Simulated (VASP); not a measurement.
These are PBE GGA with D3 dispersion (zero damping), VASP's PBE PAW potentials (set 64) (plane waves; VASP) values and carry that method's errors.

VASP input:

KPOINTS:
```
Automatic mesh
0
Gamma
7 7 4
0 0 0
```

**INCAR**
```
SYSTEM = CdI2
PREC = Accurate
ENCUT = 520
EDIFF = 1E-7
NELM = 100
ALGO = Normal
LREAL = .FALSE.
LASPH = .TRUE.
ISMEAR = -5
GGA = PE
IVDW = 11
LMAXMIX = 4
LWAVE = .FALSE.
LCHARG = .TRUE.
LORBIT = 11
NEDOS = 601
ISIF = 2
LEFG = .TRUE.
```

POSCAR:
```
CdI2
1
    2.1361340888    -3.6998930680     0.0000000000
    2.1361340888     3.6998930680    -0.0000000000
   -0.0000000000    -0.0000000000     6.9372164901
Cd I
1 2
Direct
  1.0000000000   1.0000000000   0.0000000000
  0.3333330000   0.6666670000   0.2499034016
  0.6666670000   0.3333330000   0.7500965984
```

POTCAR, in this order: Cd I (PBE.64 set). Program: vasp_std.

Output of the run:

**OSZICAR**
```
       N       E                     dE             d eps       ncg     rms          rms(c)
DAV:   1     0.163956142381E+03    0.16396E+03   -0.11592E+04   952   0.130E+03
DAV:   2     0.336068013543E+01   -0.16060E+03   -0.15822E+03  1180   0.274E+02
DAV:   3    -0.571049626767E+01   -0.90712E+01   -0.90563E+01  1077   0.680E+01
DAV:   4    -0.585414441676E+01   -0.14365E+00   -0.14364E+00  1498   0.794E+00
DAV:   5    -0.585464213736E+01   -0.49772E-03   -0.49771E-03  1224   0.470E-01    0.632E+00
DAV:   6    -0.553634203443E+01    0.31830E+00   -0.71986E-01  1006   0.878E+00    0.530E+00
DAV:   7    -0.551132679017E+01    0.25015E-01   -0.23187E-01  1090   0.314E+00    0.217E+00
DAV:   8    -0.551104583067E+01    0.28096E-03   -0.28573E-02  1061   0.203E+00    0.408E-01
DAV:   9    -0.551095203006E+01    0.93801E-04   -0.30172E-03  1184   0.632E-01    0.124E-01
DAV:  10    -0.551097244405E+01   -0.20414E-04   -0.34546E-04  1089   0.199E-01    0.360E-02
DAV:  11    -0.551098452706E+01   -0.12083E-04   -0.30218E-05  1199   0.491E-02    0.164E-02
DAV:  12    -0.551098504087E+01   -0.51381E-06   -0.20173E-06  1243   0.121E-02    0.100E-02
DAV:  13    -0.551098478532E+01    0.25555E-06   -0.14990E-06  1140   0.109E-02    0.126E-03
DAV:  14    -0.551098474258E+01    0.42743E-07   -0.14726E-07   840   0.444E-03
   1 F= -.62131436E+01 E0= -.62131436E+01  d E =0.000000E+00
```

OUTCAR:
```
------------------------ aborting loop because EDIFF is reached ----------------------------------------
 Edisp (eV)   -0.70216
  FORCE on cell =-STRESS in cart. coord.  units (eV):
  Direction    XX          YY          ZZ          XY          YZ          ZX
  --------------------------------------------------------------------------------------
  Total       0.00242     0.00242     0.04650     0.00000    -0.00000     0.00000
  in kB       0.03538     0.03538     0.67941     0.00000    -0.00000     0.00000
  external pressure =        0.25 kB  Pullay stress =        0.00 kB
  volume of cell :      109.66
      direct lattice vectors                 reciprocal lattice vectors
     2.136134089 -3.699893068  0.000000000     0.234067703 -0.135139041  0.000000000
     2.136134089  3.699893068  0.000000000     0.234067703  0.135139041  0.000000000
     0.000000000  0.000000000  6.937216490     0.000000000  0.000000000  0.144150035
  FREE ENERGIE OF THE ION-ELECTRON SYSTEM (eV)
  ---------------------------------------------------
  free  energy   TOTEN  =        -6.2131435588 eV

  energy  without entropy=       -6.2131435588  energy(sigma->0) =       -6.21314356

 total charge

# of ion       s       p       d       tot
------------------------------------------
    1        0.382   0.231   9.575  10.188
    2        1.515   2.768   0.014   4.296
    3        1.515   2.768   0.014   4.296
--------------------------------------------------
tot          3.412   5.767   9.602  18.781

 Electric field gradients after diagonalization (V/A^2)
 (convention: |V_zz| > |V_xx| > |V_yy|)
----------------------------------------------------------------------
 ion       V_xx      V_yy      V_zz     asymmetry (V_yy - V_xx)/ V_zz
----------------------------------------------------------------------
   1      -0.410    -0.409     0.819       0.001
   2      23.421    23.421   -46.842       0.000
   3      23.421    23.421   -46.842       0.000
```
(Selected blocks of OUTCAR.)

The compound is CdI2 in the 1T layered structure. It was relaxed first.
